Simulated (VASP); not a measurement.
A convergence study with VASP on MnF2 (rutile): one setting is varied, all else stays as given below, so the limit is that of these other settings. The cell's lengths are 1 % over those of the tabulated start and one atom is moved, so it is off equilibrium.

```
MnF2
1.0
    4.91870     0.00000     0.00000
    0.00000     4.91870     0.00000
    0.00000     0.00000     3.34310
Mn F
2 4
Cartesian
  0.00000   0.00000   0.00000
  2.45935   2.45935   1.67155
  1.50020   1.50020   0.00000
  3.95955   0.95915   1.67155
  0.95915   3.95955   1.67155
  3.47909   3.41850   0.00000
```
Starting moments (μB, in the order of the record's atoms Mn Mn F F F F): 5.0 -5.0 0.0 0.0 0.0 0.0.

Method: PBE GGA, VASP's PBE PAW potentials (set 64) (plane waves; VASP). The tightest run used: 1000 eV cut-off, 5×5×7 Γ-centred mesh, Gaussian smearing of 0.050 eV, potentials Mn_pv F.

Gaps are read on the run's mesh, which can miss a band edge.

The settings run are ENCUT = 250; ENCUT = 300; ENCUT = 350; ENCUT = 400; ENCUT = 450; ENCUT = 500; ENCUT = 550; ENCUT = 600; ENCUT = 650; ENCUT = 700; ENCUT = 750; ENCUT = 800; ENCUT = 850; ENCUT = 1000. From which on does the stress (every component) stay within 0.5 GPa of the tightest run?

From ENCUT = 550 on: it is off by 0.20 there and by no more than 0.5 in any finer run, while ENCUT = 500 is off by 0.52.
```csv
setting,E (eV/atom),pressure (GPa),largest force (eV/Å),gap on the mesh (eV),plane waves,difference judged (GPa)
ENCUT = 250,-6.7229,-147.64,0.353,2.250,745,148.16
ENCUT = 300,-6.6811,-64.00,0.375,2.205,962,64.42
ENCUT = 350,-6.6029,-26.18,0.286,2.174,1219,26.51
ENCUT = 400,-6.5824,-9.50,0.297,2.180,1486,9.72
ENCUT = 450,-6.5744,-2.56,0.308,2.181,1769,2.75
ENCUT = 500,-6.5723,-0.34,0.307,2.180,2068,0.52
ENCUT = 550,-6.5726,-0.02,0.308,2.180,2401,0.20
ENCUT = 600,-6.5736,-0.20,0.307,2.181,2716,0.38
ENCUT = 650,-6.5744,-0.31,0.307,2.182,3065,0.50
ENCUT = 700,-6.5753,-0.26,0.308,2.183,3416,0.44
ENCUT = 750,-6.5756,-0.12,0.307,2.183,3811,0.30
ENCUT = 800,-6.5759,0.02,0.307,2.183,4179,0.16
ENCUT = 850,-6.5759,0.12,0.307,2.183,4576,0.06
ENCUT = 1000,-6.5759,0.18,0.307,2.183,5833,0.00
```

The compound is MnF2 in the rutile structure. The cell was not relaxed at this level, atoms are displaced from their ideal sites.
